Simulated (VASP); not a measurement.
Computed with r2SCAN meta-GGA, VASP's PBE PAW potentials (set 64) (plane waves; VASP).

Input for VASP

**INCAR**
```
! general
SYSTEM  = TaC
PREC    = Accurate
ENCUT   = 520
LREAL   = .False.   ! projection in real space or not
LASPH   = .True.   ! aspherical one-centre terms

! electronic loop
EDIFF   = 1E-7   ! SCF stop (eV)
NELM    = 100   ! most electronic steps
ALGO    = Normal
LMAXMIX = 6   ! l cut-off of mixed one-centre charges
LMIXTAU = .True.

! smearing
ISMEAR  = -5   ! tetrahedra, Bloechl

! functional
METAGGA = R2SCAN

! ions
ISIF    = 2

! output
LWAVE   = .False.
LCHARG  = .False.
LORBIT  = 11   ! lm-projected
NEDOS   = 601   ! DOS grid
```

**KPOINTS_OPT**
```
k-points along high-symmetry lines
10
Line-mode
Reciprocal
  0.000000   0.000000   0.000000 ! GAMMA
  0.500000   0.000000   0.500000 ! X

  0.500000   0.000000   0.500000 ! X
  0.625000   0.250000   0.625000 ! U

  0.375000   0.375000   0.750000 ! K
  0.000000   0.000000   0.000000 ! GAMMA

  0.000000   0.000000   0.000000 ! GAMMA
  0.500000   0.500000   0.500000 ! L

  0.500000   0.500000   0.500000 ! L
  0.500000   0.250000   0.750000 ! W

  0.500000   0.250000   0.750000 ! W
  0.500000   0.000000   0.500000 ! X
```

### KPOINTS
```
K-points
0
Gamma
 16 16 16
```

POSCAR:
```
TaC
4.4677990
  0.0000000000   0.5000000009   0.5000000009
  0.5000000009   0.0000000000   0.5000000009
  0.5000000009   0.5000000009   0.0000000000
Ta C
1 1
Cartesian
  0.0000000000   0.0000000000   0.0000000000
  0.5000000009   0.5000000009   0.5000000009
```

POTCAR, in this order: Ta_pv C (PBE.64 set). Program: vasp_std.

Output of the run:

OUTCAR:
```
 ion  position               nearest neighbor table
   1  0.000  0.000  0.000-   2 2.23   2 2.23   2 2.23   2 2.23   2 2.23   2 2.23
   2  0.500  0.500  0.500-   1 2.23   1 2.23   1 2.23   1 2.23   1 2.23   1 2.23
  LATTYP: Found a face centered cubic cell.
 ALAT       =     4.4677990076
 Subroutine PRICEL returns:
 Original cell was already a primitive cell.
 Subroutine GETGRP returns: Found 48 space group operations
The static configuration has the point symmetry O_h .
The dynamic configuration has the point symmetry O_h .
 Subroutine INISYM returns: Found 48 space group operations
 Subroutine IBZKPT returns following result:
 Found    145 irreducible k-points:

 Following reciprocal coordinates:
            Coordinates               Weight
  0.000000  0.000000  0.000000      1.000000
  0.062500  0.000000  0.000000      8.000000
  0.125000  0.000000  0.000000      8.000000
  0.187500  0.000000  0.000000      8.000000
  0.250000  0.000000  0.000000      8.000000
  0.312500  0.000000  0.000000      8.000000
  0.375000  0.000000  0.000000      8.000000
  0.437500  0.000000  0.000000      8.000000
  0.500000  0.000000  0.000000      4.000000
  0.062500  0.062500  0.000000      6.000000
  0.125000  0.062500  0.000000     24.000000
  0.187500  0.062500  0.000000     24.000000
  0.250000  0.062500  0.000000     24.000000
  0.312500  0.062500  0.000000     24.000000
  0.375000  0.062500  0.000000     24.000000
  0.437500  0.062500  0.000000     24.000000
  0.500000  0.062500  0.000000     24.000000
 -0.437500  0.062500  0.000000     24.000000
 -0.375000  0.062500  0.000000     24.000000
 -0.312500  0.062500  0.000000     24.000000
 -0.250000  0.062500  0.000000     24.000000
 -0.187500  0.062500  0.000000     24.000000
 -0.125000  0.062500  0.000000     24.000000
 -0.062500  0.062500  0.000000     12.000000
  0.125000  0.125000  0.000000      6.000000
  0.187500  0.125000  0.000000     24.000000
  0.250000  0.125000  0.000000     24.000000
  0.312500  0.125000  0.000000     24.000000
  0.375000  0.125000  0.000000     24.000000
  0.437500  0.125000  0.000000     24.000000
  0.500000  0.125000  0.000000     24.000000
 -0.437500  0.125000  0.000000     24.000000
 -0.375000  0.125000  0.000000     24.000000
 -0.312500  0.125000  0.000000     24.000000
 -0.250000  0.125000  0.000000     24.000000
 -0.187500  0.125000  0.000000     24.000000
 -0.125000  0.125000  0.000000     12.000000
  0.187500  0.187500  0.000000      6.000000
  0.250000  0.187500  0.000000     24.000000
  0.312500  0.187500  0.000000     24.000000
   k-points           NKPTS =    145   k-points in BZ     NKDIM =    145   number of bands    NBANDS=     11
   number of dos      NEDOS =    601   number of ions     NIONS =      2
   total plane-waves  NPLWV =  13824
   dimension x,y,z NGX =    24 NGY =   24 NGZ =   24
   dimension x,y,z NGXF=    48 NGYF=   48 NGZF=   48
   ions per type =               1   1
   PREC   = accura    normal or accurate (medium, high low for compatibility)
   ISTART =      0    job   : 0-new  1-cont  2-samecut
   ICHARG =      2    charge: 1-file 2-atom 10-const
   ISPIN  =      1    spin polarized calculation?
   LNONCOLLINEAR =      F non collinear calculations
   LSORBIT =      F    spin-orbit coupling
   INIWAV =      1    electr: 0-lowe 1-rand  2-diag
   ENCUT  =  520.0 eV  38.22 Ry    6.18 a.u.   5.87  5.87  5.87*2*pi/ulx,y,z
   NELM   =    100;   NELMIN=  2; NELMDL= -5     # of ELM steps
   EDIFF  = 0.1E-06   stopping-criterion for ELM
   LREAL  =      F    real-space projection
   NLSPLINE    = F    spline interpolate recip. space projectors
   LMAXMIX     =    6 max onsite mixed and CHGCAR
...
```

**OSZICAR**
```
       N       E                     dE             d eps       ncg     rms          rms(c)
DAV:   1     0.407494928891E+02    0.40749E+02   -0.85411E+03  3190   0.138E+03
DAV:   2    -0.632385209726E+02   -0.10399E+03   -0.10013E+03  3709   0.327E+02
DAV:   3    -0.664944850817E+02   -0.32560E+01   -0.31976E+01  4164   0.518E+01
DAV:   4    -0.665409767060E+02   -0.46492E-01   -0.46035E-01  3693   0.562E+00
DAV:   5    -0.665418446538E+02   -0.86795E-03   -0.86776E-03  4172   0.606E-01    0.255E+01
DAV:   6    -0.592574353083E+02    0.72844E+01   -0.12849E+01  3502   0.354E+01    0.919E+00
DAV:   7    -0.597425244809E+02   -0.48509E+00   -0.38417E-01  3410   0.677E+00    0.535E+00
DAV:   8    -0.595531541852E+02    0.18937E+00   -0.31972E-01  3508   0.609E+00    0.114E+00
DAV:   9    -0.598554601716E+02   -0.30231E+00   -0.14773E-01  3349   0.413E+00    0.409E-01
DAV:  10    -0.598473599568E+02    0.81002E-02   -0.44618E-02  3628   0.183E+00    0.371E-01
DAV:  11    -0.598552112887E+02   -0.78513E-02   -0.69477E-03  3694   0.868E-01    0.169E-01
DAV:  12    -0.598570649181E+02   -0.18536E-02   -0.14220E-03  3325   0.447E-01    0.583E-02
DAV:  13    -0.598571485003E+02   -0.83582E-04   -0.31222E-04  3774   0.193E-01    0.372E-02
DAV:  14    -0.598571570075E+02   -0.85072E-05   -0.70440E-05  3364   0.101E-01    0.275E-02
DAV:  15    -0.598571845386E+02   -0.27531E-04   -0.24423E-05  3549   0.398E-02    0.416E-03
DAV:  16    -0.598571743689E+02    0.10170E-04   -0.31147E-06  3619   0.200E-02    0.168E-03
DAV:  17    -0.598571763554E+02   -0.19865E-05   -0.19151E-07  2825   0.461E-03    0.900E-04
DAV:  18    -0.598571755136E+02    0.84181E-06   -0.31923E-08  1664   0.238E-03    0.244E-04
DAV:  19    -0.598571756221E+02   -0.10853E-06   -0.50229E-09  1661   0.103E-03    0.234E-04
DAV:  20    -0.598571752306E+02    0.39147E-06   -0.14839E-08  1649   0.788E-04    0.241E-04
DAV:  21    -0.598571753483E+02   -0.11768E-06   -0.15100E-09  1637   0.512E-04    0.248E-05
DAV:  22    -0.598571753361E+02    0.12236E-07   -0.28874E-10  1631   0.178E-04
   1 F= -.59857175E+02 E0= -.59857175E+02  d E =0.000000E+00
       N       E                     dE             ncg
```

**OUTCAR**
```
------------------------ aborting loop because EDIFF is reached ----------------------------------------
  FORCE on cell =-STRESS in cart. coord.  units (eV):
  Direction    XX          YY          ZZ          XY          YZ          ZX
  --------------------------------------------------------------------------------------
  Total       -0.0028037     -0.0028037     -0.0028037     -0.0000000      0.0000000      0.0000000
  in kB       -0.2014728     -0.2014728     -0.2014728     -0.0000000      0.0000000      0.0000000
  external PRESSURE =      -0.2014728 kB  Pullay stress =       0.0000000 kB
  volume of cell :       22.30
      direct lattice vectors                 reciprocal lattice vectors
     0.000000000  2.233899504  2.233899504    -0.223823856  0.223823856  0.223823856
     2.233899504  0.000000000  2.233899504     0.223823856 -0.223823856  0.223823856
     2.233899504  2.233899504  0.000000000     0.223823856  0.223823856 -0.223823856
 POSITION                                       TOTAL-FORCE (eV/Angst)
 -----------------------------------------------------------------------------------
      0.00000      0.00000      0.00000         0.000000      0.000000      0.000000
      2.23390      2.23390      2.23390        -0.000000      0.000000      0.000000
 -----------------------------------------------------------------------------------
    total drift:                                0.000000     -0.000000     -0.000000
  FREE ENERGIE OF THE ION-ELECTRON SYSTEM (eV)
  ---------------------------------------------------
  free  energy   TOTEN  =       -59.8571753361 eV

  energy  without entropy=      -59.8571753361  energy(sigma->0) =      -59.85717534

 total charge

# of ion       s       p       d       tot
------------------------------------------
    1        0.307   6.272   2.375   8.954
    2        0.878   1.583   0.000   2.461
--------------------------------------------------
tot          1.185   7.854   2.375  11.414
```
(Selected blocks of OUTCAR.)

### OUTCAR
```
 val. band max:        8.4281568056   @ k =   0.0625   0.0625   0.0000

 cond. band min:       8.4281570714   @ k =   0.0625   0.0625   0.0000


 Fermi energy:         8.4120926213

 k-point     1 :       0.0000    0.0000    0.0000
  band No.  band energies     occupation
      1     -28.0881      2.00000
      2     -28.0881      2.00000
      3     -28.0881      2.00000
      4      -7.3147      2.00000
      5       7.0353      2.00000
      6       7.0353      2.00000
      7       7.0353      2.00000
      8       7.7659      2.00000
      9       7.7659      2.00002
     10       7.7659      2.00713
     11       8.9650      0.00000

 k-point     2 :       0.0625    0.0000    0.0000
  band No.  band energies     occupation
      1     -28.1173      2.00000
      2     -28.0910      2.00000
      3     -28.0910      2.00000
      4      -7.2022      2.00000
      5       6.3535      2.00000
      6       6.6883      2.00000
      7       6.6883      2.00000
      8       7.4708      2.00000
      9       7.4708      2.00381
     10       8.2037      1.47135
     11       9.8337      0.00000

 k-point     3 :       0.1250    0.0000    0.0000
  band No.  band energies     occupation
      1     -28.1996      2.00000
      2     -28.0990      2.00000
      3     -28.0990      2.00000
      4      -6.8734      2.00000
      5       5.2497      2.00000
      6       5.7329      2.00000
      7       5.7329      2.00000
      8       7.6941      2.00000
      9       7.6941      2.45482
     10       8.6718      0.00261
     11      11.2342      0.00000

 k-point     4 :       0.1875    0.0000    0.0000
  band No.  band energies     occupation
      1     -28.3205      2.00000
      2     -28.1111      2.00000
      3     -28.1111      2.00000
      4      -6.3534      2.00000
      5       4.0532      2.00000
      6       4.8062      2.00000
      7       4.8062      2.00000
      8       8.1786      1.96517
      9       8.1786      1.08933
...
```

For a metal the tetrahedron method with Blöchl corrections gives inexact stress and forces. Unless said otherwise, spin-orbit coupling is left out, though it shifts the bands of the heavy elements here.

The structure was generated: TaC was put into the rock salt type (Fm-3m), which need not be its known phase. It was relaxed first, which changed the volume by -41 %. The electron count is odd and the run is not spin-polarised, which forces a metal.
